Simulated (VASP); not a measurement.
Calculation: PBE GGA, VASP's PBE PAW potentials (set 64) (plane waves; VASP 6.6.1).

VASP input:

INCAR:
```
SYSTEM = PtTe2
PREC = Accurate
ENCUT = 400
EDIFF = 1E-6
NELM = 100
ALGO = Normal
LREAL = .FALSE.
LASPH = .TRUE.
ISMEAR = 1
SIGMA = 0.1
GGA = PE
LMAXMIX = 6
LWAVE = .FALSE.
LCHARG = .FALSE.
ISIF = 2
```

KPOINTS:
```
Automatic mesh
0
Gamma
8 8 6
0 0 0
```

**POSCAR**
```
PtTe2
1
    2.0655180000    -3.5163900000     0.0000000000
    2.0655180000     3.5163900000     0.0000000000
    0.0000000000     0.0000000000     5.1292050000
Te Pt
2 1
Direct
  0.3333330000   0.6666670000   0.2540000000
  0.6666670000   0.3333330000   0.7460000000
  0.0087990000   0.0087990000   0.0000000000
```

POTCAR, in this order: Te Pt (PBE.64 set). Program: vasp_std.

What VASP printed:

File OSZICAR:
```
       N       E                     dE             d eps       ncg     rms          rms(c)
DAV:   1     0.927164022036E+02    0.92716E+02   -0.79869E+03  3460   0.996E+02
DAV:   2    -0.103227983759E+02   -0.10304E+03   -0.10078E+03  4477   0.195E+02
DAV:   3    -0.138617800187E+02   -0.35390E+01   -0.35085E+01  4155   0.393E+01
DAV:   4    -0.139095348171E+02   -0.47755E-01   -0.47750E-01  4814   0.488E+00
DAV:   5    -0.139099824763E+02   -0.44766E-03   -0.44766E-03  4218   0.374E-01    0.132E+01
DAV:   6    -0.136546724197E+02    0.25531E+00   -0.25469E+00  3434   0.145E+01    0.891E+00
DAV:   7    -0.135491259628E+02    0.10555E+00   -0.60178E-01  3448   0.782E+00    0.390E+00
DAV:   8    -0.135260556922E+02    0.23070E-01   -0.68027E-02  3686   0.225E+00    0.909E-01
DAV:   9    -0.135241863624E+02    0.18693E-02   -0.96384E-03  3973   0.908E-01    0.402E-01
DAV:  10    -0.135243206847E+02   -0.13432E-03   -0.12303E-03  3896   0.257E-01    0.960E-02
DAV:  11    -0.135242933124E+02    0.27372E-04   -0.17534E-04  4106   0.119E-01    0.539E-02
DAV:  12    -0.135242932385E+02    0.73909E-07   -0.11794E-05  3875   0.251E-02    0.381E-02
DAV:  13    -0.135242926593E+02    0.57916E-06   -0.44191E-06  3679   0.145E-02
   1 F= -.13524293E+02 E0= -.13524192E+02  d E =-.301524E-03
```

### OUTCAR
```
------------------------ aborting loop because EDIFF is reached ----------------------------------------
  FORCE on cell =-STRESS in cart. coord.  units (eV):
  Direction    XX          YY          ZZ          XY          YZ          ZX
  --------------------------------------------------------------------------------------
  Total        0.7896685      1.7842649      1.8473227      0.0000000     -0.2689807      0.0000000
  in kB       16.9804544     38.3675297     39.7234788      0.0000000     -5.7839641      0.0000000
  external PRESSURE =      31.6904876 kB  Pullay stress =       0.0000000 kB
  volume of cell :       74.51
      direct lattice vectors                 reciprocal lattice vectors
     2.065518000 -3.516390000  0.000000000     0.242070028 -0.142191281  0.000000000
     2.065518000  3.516390000  0.000000000     0.242070028  0.142191281  0.000000000
     0.000000000  0.000000000  5.129205000     0.000000000  0.000000000  0.194961987
  FREE ENERGIE OF THE ION-ELECTRON SYSTEM (eV)
  ---------------------------------------------------
  free  energy   TOTEN  =       -13.5242926593 eV

  energy  without entropy=      -13.5239911350  energy(sigma->0) =      -13.52419215
```
(Selected blocks of OUTCAR.)

The compound is PtTe2 in the 1T layered structure. The cell was not relaxed at this level.
